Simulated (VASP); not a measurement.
# LaBi (P4/mmm) in VASP: a series of runs, part 2 of 2

VASP 6.6.1.

## (4) Single point, r2SCAN (35.66 Å³/atom)

This run uses another cell than the first one, of 35.66 Å³/atom.

Input file POSCAR:

```
LaBi
1.0
    4.4114736370      0.0000000000      0.0000000000
    0.0000000000      4.4114736370      0.0000000000
    0.0000000000      0.0000000000      3.6648551663
La Bi
1 1
Direct
    0.0000000000      0.0000000000      0.0000000000
    0.5000000000      0.5000000000      0.5000000000
```

Input file INCAR.step1:

```
ALGO     = Normal         # electronic algorithm
EDIFF    = 1E-4           # SCF threshold, eV
ENCUT    = 520            # plane-wave cutoff, eV
GGA      = PE             # functional
ISMEAR   = 0              # smearing method
LASPH    = True           # aspherical terms in the spheres
LCHARG   = False          # write CHGCAR
LREAL    = False          # projectors in reciprocal space
LWAVE    = True           # write WAVECAR
NBANDS   = 20             # bands
NELM     = 80             # most SCF steps
PREC     = Accurate       # precision mode
SIGMA    = 0.1            # smearing width, eV
```

Input file INCAR.step2:

```
ALGO     = Normal         # electronic algorithm
EDIFF    = 1E-6           # SCF threshold, eV
ENCUT    = 520            # plane-wave cutoff, eV
ISIF     = 2              # what is computed and relaxed
ISMEAR   = 0              # smearing method
ISTART   = 1            
LASPH    = True           # aspherical terms in the spheres
LCHARG   = True           # write CHGCAR
LELF     = True           # ELF
LMIXTAU  = True         
LREAL    = False          # projectors in reciprocal space
LVHAR    = True         
LWAVE    = False          # write WAVECAR
METAGGA  = R2SCAN         # meta-GGA
NBANDS   = 20             # bands
NELM     = 80             # most SCF steps
PREC     = Accurate       # precision mode
SIGMA    = 0.1            # smearing width, eV
```

Input file KPOINTS:

```
k-points
0
Gamma
  10 10 12
```

Potentials or basis: VASP PAW PBE potentials, release 64 (La, Bi_d).

Run with:

```console
cat potpaw_PBE.64/La/POTCAR potpaw_PBE.64/Bi_d/POTCAR > POTCAR
cp INCAR.step1 INCAR
mpirun -np 1 vasp_std > vasp.out
cp INCAR.step2 INCAR
mpirun -np 1 vasp_std > vasp.out
```

OUTCAR:

```text
EDIFF = 1E-6
   ENCUT = 520
   ISIF = 2
   ISMEAR = 0
   ISTART = 1
   LASPH = True
   LREAL = False
   METAGGA = R2SCAN
   NELM = 80
   PREC = Accurate

 ion  position               nearest neighbor table
   1  0.000  0.000  0.000-   2 3.62   2 3.62   2 3.62   2 3.62   2 3.62   2 3.62   2 3.62   2 3.62

   2  0.500  0.500  0.500-   1 3.62   1 3.62   1 3.62   1 3.62   1 3.62   1 3.62   1 3.62   1 3.62

  LATTYP: Found a simple tetragonal cell.
 ALAT       =     4.4114736370
[... 744 lines left out ...]
------------------------ aborting loop because EDIFF is reached ----------------------------------------

  FORCE on cell =-STRESS in cart. coord.  units (eV):
  Direction    XX          YY          ZZ          XY          YZ          ZX
  --------------------------------------------------------------------------------------
  -------------------------------------------------------------------------------------
  Total       -1.9217605     -1.9217605     -1.8674850      0.0000000      0.0000000     -0.0000000
  in kB      -43.1703589    -43.1703589    -41.9511158      0.0000000      0.0000000     -0.0000000
  external PRESSURE =     -42.7639446 kB  Pullay stress =       0.0000000 kB

 VOLUME and BASIS-vectors are now :
 -----------------------------------------------------------------------------
  energy-cutoff  :      520.00
  volume of cell :       71.32
      direct lattice vectors                 reciprocal lattice vectors
     4.411473637  0.000000000  0.000000000     0.226681622  0.000000000  0.000000000
     0.000000000  4.411473637  0.000000000     0.000000000  0.226681622  0.000000000
     0.000000000  0.000000000  3.664855166     0.000000000  0.000000000  0.272862079

 POSITION                                       TOTAL-FORCE (eV/Angst)
 -----------------------------------------------------------------------------------
      0.00000      0.00000      0.00000         0.000000      0.000000      0.000000
      2.20574      2.20574      1.83243         0.000000      0.000000      0.000000
 -----------------------------------------------------------------------------------
    total drift:                                0.000000      0.000000      0.000000

  FREE ENERGIE OF THE ION-ELECTRON SYSTEM (eV)
  ---------------------------------------------------
  free  energy   TOTEN  =       -90.2340988937 eV

  energy  without entropy=      -90.2308552000  energy(sigma->0) =      -90.23247705
```

OUTCAR.step1:

```text
EDIFF = 1E-4
   ENCUT = 520
   GGA = PE
   ISMEAR = 0
   LASPH = True
[... 775 lines left out ...]
 -----------------------------------------------------------------------------------
      0.00000      0.00000      0.00000         0.000000      0.000000      0.000000
      2.20574      2.20574      1.83243         0.000000      0.000000      0.000000
 -----------------------------------------------------------------------------------
    total drift:                                0.000000      0.000000      0.000000

  FREE ENERGIE OF THE ION-ELECTRON SYSTEM (eV)
  ---------------------------------------------------
  free  energy   TOTEN  =       -10.4624131477 eV

  energy  without entropy=      -10.4579870472  energy(sigma->0) =      -10.46020010
```

OSZICAR.step1:

```text
N       E                     dE             d eps       ncg     rms          rms(c)
DAV:   1     0.270333403832E+03    0.27033E+03   -0.11203E+04  5936   0.182E+03
DAV:   2     0.206849716515E+02   -0.24965E+03   -0.24014E+03  7144   0.342E+02
DAV:   3    -0.819229643957E+01   -0.28877E+02   -0.28022E+02  7044   0.156E+02
DAV:   4    -0.104324825974E+02   -0.22402E+01   -0.21636E+01 11144   0.378E+01
DAV:   5    -0.104964153817E+02   -0.63933E-01   -0.63791E-01  8632   0.492E+00    0.238E+00
DAV:   6    -0.104594348649E+02    0.36981E-01   -0.15859E-01 11300   0.389E+00    0.142E+00
DAV:   7    -0.104578733811E+02    0.15615E-02   -0.72875E-02  8604   0.223E+00    0.547E-01
DAV:   8    -0.104624320604E+02   -0.45587E-02   -0.16595E-02 11068   0.969E-01    0.210E-01
DAV:   9    -0.104624394352E+02   -0.73748E-05   -0.15023E-03  9916   0.327E-01    0.450E-02
DAV:  10    -0.104624131477E+02    0.26288E-04   -0.86849E-05  6544   0.908E-02
   1 F= -.10462413E+02 E0= -.10460200E+02  d E =-.442610E-02
```

Run time: 5.4 min. Hardware: 1 thread of Intel Xeon 6975P-C (Granite Rapids), shared host; peak memory 0.38 GiB.

Results:

| Property | Result |
| --- | --- |
| Free energy | -90.2341 eV |
| Pressure | -4.3 GPa |
| Band gap on the k mesh | zero (bands 13 and 14 overlap by 0.65 eV) |

Caveat: the cell stands under tension; the PAW data sets were made with another functional, which shifts forces and pressure a little; spin-orbit coupling is left out, which moves the levels of the heavy elements.

## (5) The runs side by side

```tsv
cell	gap on the mesh (eV)	pressure (GPa)
a = 4.322, b = 4.322, c = 3.575 Å, 2 atoms	none	-1.6
a = 4.361, b = 4.361, c = 3.615 Å, 2 atoms	none	-2.9
a = 4.411, b = 4.411, c = 3.665 Å, 2 atoms	none	-4.3
```

Alike in all rows: task single point; level r2SCAN; potentials or basis VASP PAW PBE potentials, release 64 (La, Bi_d); no spin polarisation; k mesh 10 × 10 × 12; cutoff (eV) 520; smearing gaussian 0.1 eV.

Caveats: the PAW data sets were made with another functional, which shifts forces and pressure a little; spin-orbit coupling is left out, which moves the levels of the heavy elements; the cell stands under tension (at least some runs).

Total energies depend on the potentials used, so only differences within one code and one set of settings carry meaning.
